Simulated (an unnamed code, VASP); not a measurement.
# V (V wire along [100], 4 atoms a period): VASP beside the unnamed code, part 2 of 2

One calculation is typed for both programs; each brings its own data sets. How far apart do they land? Of the first pair: The structure shown is the start of the unnamed-code relaxation below; VASP solves that cell, so the two are compared at the walk's first step.

VASP 6.6.1 and the unnamed code.

So far: Starting point; the unnamed code: relaxation, PBE; VASP: single point, PBE, start cell, pair 1.

## 3. VASP: single point, PBE, start cell, pair 1 (continued)

Level of this step: PBE, no spin polarisation; plane waves and PAW (V_sv) (VASP).

Numbers of over 12 decimals in the logs are rounded to 6 here.

Parts of OUTCAR (step 3):

```text
ion  position               nearest neighbor table
   1  0.347  0.500  0.000-   3 2.59   4 2.59   3 2.59   4 2.59
   2  0.653  0.500  0.000-   3 2.59   4 2.59   3 2.59   4 2.59
   3  0.500  0.347  0.500-   1 2.59   2 2.59   1 2.59   2 2.59
   4  0.500  0.653  0.500-   1 2.59   2 2.59   1 2.59   2 2.59

  LATTYP: Found a simple tetragonal cell.
 ALAT       =     9.7900000000
 C/A-ratio  =     0.3054136874

 Subroutine GETGRP returns: Found 16 space group operations
 (whereof  8 operations were pure point group operations)

The static configuration has the point symmetry D_2h.
 The point group associated with its full space group is D_4h.

 Found     14 irreducible k-points:

   k-points           NKPTS =     14   k-points in BZ     NKDIM =     14   number of bands    NBANDS=     32

   dimension x,y,z NGX =    64 NGY =   64 NGZ =   20
   dimension x,y,z NGXF=   128 NGYF=  128 NGZF=   40

   ENCUT  =  400.0 eV  29.40 Ry    5.42 a.u.  15.97 15.97  4.88*2*pi/ulx,y,z

   NELECT =      52.0000    total number of electrons

 k-points in reciprocal lattice and weights: Automatic mesh
   0.00000000  0.00000000  0.00000000       0.037
   0.00000000  0.00000000  0.03703704       0.074
   0.00000000  0.00000000  0.07407407       0.074
   0.00000000  0.00000000  0.11111111       0.074
   0.00000000  0.00000000  0.14814815       0.074
   0.00000000  0.00000000  0.18518519       0.074
   0.00000000  0.00000000  0.22222222       0.074
   0.00000000  0.00000000  0.25925926       0.074
   0.00000000  0.00000000  0.29629630       0.074
[...]
0.00000000  0.00000000  0.44444444       0.074
   0.00000000  0.00000000  0.48148148       0.074

 average (electrostatic) potential at core
       1 -81.1512       2 -81.1512       3 -81.1512       4 -81.1512

 E-fermi :  -0.6514

 k-point     1 :       0.0000    0.0000    0.0000
  band No.  band energies     occupation
    ...
     23      -1.2118      1.99997
     24      -1.1109      1.99980
     25      -0.8844      1.98124
     26      -0.6276      0.76717
     27      -0.6077      0.58923
     28      -0.2206      0.00036
     29      -0.2145      0.00032
     30      -0.2145      0.00032
     31      -0.1023      0.00003
     32      -0.1023      0.00003

 k-point     2 :       0.0000    0.0000    0.0370
  band No.  band energies     occupation
    ...
     22      -1.2332      1.99998
     23      -1.2332      1.99998
     24      -1.1715      1.99994
     25      -0.8772      1.97838
     26      -0.6555      1.04176
     27      -0.5408      0.19751
     28      -0.2047      0.00026
     29      -0.1895      0.00019
     30      -0.1895      0.00019
     31      -0.1002      0.00003
    ...

 k-point     3 :       0.0000    0.0000    0.0741
  band No.  band energies     occupation
    ...
     22      -1.3006      2.00000
     23      -1.2906      1.99999
     24      -1.2906      1.99999
     25      -0.8574      1.96806
     26      -0.7316      1.66536
     27      -0.3919      0.01110
     28      -0.1586      0.00010
     29      -0.1492      0.00009
     30      -0.1492      0.00009
     31      -0.0709      0.00002
    ...

  Total       -8.7071351     -8.7071351    -10.1629088      0.0000000      0.0000000      0.0000000
  in kB      -48.6798571    -48.6798571    -56.8187974      0.0000000      0.0000000      0.0000000
  external PRESSURE =     -51.3928372 kB  Pullay stress =       0.0000000 kB

  energy-cutoff  :      400.00
  volume of cell :      286.57
      direct lattice vectors                 reciprocal lattice vectors
     9.790000000  0.000000000  0.000000000     0.102145046  0.000000000  0.000000000
     0.000000000  9.790000000  0.000000000     0.000000000  0.102145046  0.000000000
     0.000000000  0.000000000  2.990000000     0.000000000  0.000000000  0.334448161

 POSITION                                       TOTAL-FORCE (eV/Angst)
 -----------------------------------------------------------------------------------
      3.40000      4.89500      0.00000         2.742931      0.000000      0.000000
      6.39000      4.89500      0.00000        -2.742931     -0.000000      0.000000
      4.89500      3.40000      1.49500        -0.000000      2.742931      0.000000
      4.89500      6.39000      1.49500         0.000000     -2.742931      0.000000
 -----------------------------------------------------------------------------------
    total drift:                                0.000000     -0.000000      0.000000

  FREE ENERGIE OF THE ION-ELECTRON SYSTEM (eV)
  ---------------------------------------------------
  free  energy   TOTEN  =       -28.2461940183 eV

  energy  without entropy=      -28.1932742778  energy(sigma->0) =      -28.21973415

 total charge
# of ion       s       p       d       tot
------------------------------------------
    1        2.325   6.083   3.034  11.442
    2        2.325   6.083   3.034  11.442
    3        2.325   6.083   3.034  11.442
    4        2.325   6.083   3.034  11.442
--------------------------------------------------
tot          9.299  24.333  12.136  45.768

[... 3 further parts left out ...]
```

This run has no spin polarisation, so a moment on V, if there is one, isn't seen.

## 4. Differences

Known differences besides the potentials themselves: the cutoff is 420 eV in the unnamed code and 400 eV in VASP. Total energies have different zeros and are not compared.

Forces (eV/Å; atoms numbered as in POSCAR):

| atom | unnamed code x, y, z | VASP x, y, z |
| --- | --- | --- |
| V1 | 2.774, 0.000, 0.000 | 2.743, 0.000, 0.000 |
| V2 | -2.774, 0.000, 0.000 | -2.743, 0.000, 0.000 |
| V3 | 0.000, 2.774, 0.000 | 0.000, 2.743, 0.000 |
| V4 | 0.000, -2.774, 0.000 | 0.000, -2.743, 0.000 |

The forces differ by 18 meV/Å r.m.s., which is 1.1 % of the r.m.s. force of 1.584 eV/Å (both taken over all components).

## 5. The unnamed code: relaxation, PBE

This run makes the geometry at which the two programs are then compared. The cell compared in this pair holds 273.85 Å³, against 286.57 Å³ for the pair before.

The structure compared here is the end of the unnamed-code relaxation.

This is the run of step 2 again, met here at its other cell.

## 6. VASP: single point, PBE, cell relaxed in part, pair 2

The same cell, functional, mesh and smearing now go to VASP, with its own data sets.

INCAR

```
SYSTEM = V
PREC = Accurate
ENCUT = 500
EDIFF = 1E-06
NELM = 120
ISMEAR = -1
SIGMA = 0.05
LREAL = .FALSE.
ALGO = Normal
GGA = PE
NBANDS = 32
LASPH = .TRUE.
LORBIT = 11
LWAVE = .FALSE.
LCHARG = .FALSE.
ISIF = 2
GGA_COMPAT = .FALSE.
EFERMI = MIDGAP
```

POSCAR

```
V
1.0
    9.7900000000      0.0000000000      0.0000000000
    0.0000000000      9.7900000000      0.0000000000
    0.0000000000      0.0000000000      2.8572752291
V
4
Direct
    0.3634999593      0.5000000000      0.0000000000
    0.6365000407      0.5000000000      0.0000000000
    0.5000000000      0.3634999593      0.5000000000
    0.5000000000      0.6365000407      0.5000000000
```

KPOINTS

```
Automatic mesh
0
Gamma
1 1 27
0 0 0
```

The projector-augmented-wave data sets are V_sv (PBE family, release 64).

Launch:

```
> mpirun -np 1 vasp_std
```

Output:

```text
[... set-up lines as in an earlier step ...]
 entering main loop
       N       E                     dE             d eps       ncg     rms          rms(c)
DAV:   1     0.561935613955E+03    0.56194E+03   -0.31983E+04  1312   0.135E+03
DAV:   2    -0.115049932742E+02   -0.57344E+03   -0.56390E+03   952   0.468E+02
DAV:   3    -0.358321503856E+02   -0.24327E+02   -0.23773E+02  1248   0.102E+02
DAV:   4    -0.363842456566E+02   -0.55210E+00   -0.53992E+00  1176   0.142E+01
[...]
DAV:  16    -0.294889161828E+02   -0.45483E-04   -0.13802E-05   752   0.207E-02    0.384E-03
DAV:  17    -0.294889171963E+02   -0.10135E-05   -0.38331E-06   872   0.147E-02    0.395E-03
DAV:  18    -0.294889167812E+02    0.41513E-06   -0.62661E-07   760   0.606E-03
   1 F= -.29488917E+02 E0= -.29473495E+02  d E =-.308441E-01
```

Parts of OUTCAR (step 6):

```text
  Total        0.2356005      0.2356005      0.1669053      0.0000000      0.0000000      0.0000000
  in kB        1.3783809      1.3783809      0.9764799      0.0000000      0.0000000      0.0000000
  external PRESSURE =       1.2444139 kB  Pullay stress =       0.0000000 kB

 POSITION                                       TOTAL-FORCE (eV/Angst)
 -----------------------------------------------------------------------------------
      3.55866      4.89500      0.00000        -0.075285      0.000000     -0.000000
      6.23134      4.89500      0.00000         0.075285      0.000000      0.000000
      4.89500      3.55866      1.42864         0.000000     -0.075285     -0.000000
      4.89500      6.23134      1.42864        -0.000000      0.075285      0.000000
 -----------------------------------------------------------------------------------
    total drift:                                0.000000      0.000000     -0.000000

  FREE ENERGIE OF THE ION-ELECTRON SYSTEM (eV)
  ---------------------------------------------------
  free  energy   TOTEN  =       -29.4889167812 eV

  energy  without entropy=      -29.4580726975  energy(sigma->0) =      -29.47349474

[... 1 part as in an earlier step ...]

[... 2 further parts left out ...]
[key lines of the parts left out:]
E-fermi :  -0.5116
```

## 7. Differences

What differs besides the data sets and the points named for the pairs above, as far as they apply: the cutoff is 420 eV in the unnamed code and 500 eV in VASP; the unnamed code's pressure holds a Pulay correction, VASP's none. Total energies have different zeros and are not compared.

Both answers:

```
              quantity  unnamed  VASP  difference
        pressure (GPa)    0.03   0.12       -0.10
gap on the k mesh (eV)   0.149  0.152      -0.002
```

Forces (eV/Å; atoms numbered as in POSCAR):

```
atom       unnamed x, y, z          VASP x, y, z
  V1   0.005, 0.000, 0.000  -0.075, 0.000, 0.000
  V2  -0.005, 0.000, 0.000   0.075, 0.000, 0.000
  V3   0.000, 0.005, 0.000  0.000, -0.075, 0.000
  V4  0.000, -0.005, 0.000   0.000, 0.075, 0.000
```

The forces differ by 46 meV/Å r.m.s., where the r.m.s. force is 0.003 eV/Å in the unnamed code and 0.043 eV/Å in VASP: the atoms lie near their places of rest in the unnamed code, so a percentage would say little (all taken over all components). A gap on the mesh is an upper bound, since the band edges may lie between its points.

## 8. Results

```
r.m.s. force difference (single point, PBE, start cell, pair 1)           : 1.1 % of the r.m.s. force
r.m.s. force difference (single point, PBE, cell relaxed in part, pair 2) : 46 meV/Å
```

What this shows: The r.m.s. force difference is 46 meV/Å (single point, PBE, cell relaxed in part, pair 2), beyond the 12 meV/Å picked in this series as the mark of a large difference. What causes the difference of the single point, PBE, cell relaxed in part, pair 2 pair stays open here. How closely two codes agree says nothing of how well the functional describes the real material.

[Lines on the potential files, build, host, timing and source positions are cut from VASP's logs without a mark.]

[Logs are printed without paths, hosts, clocks, repeated set-up lines and the standing remarks that a program may print on its own settings, such as how far it seeks lower states.]

[Hosts, paths, dates, database ids (printed as entryN), source tags and the programs' standing remarks are cut or masked in the printed files.]

[VASP runs that did not converge can be left out without a line of their own.]
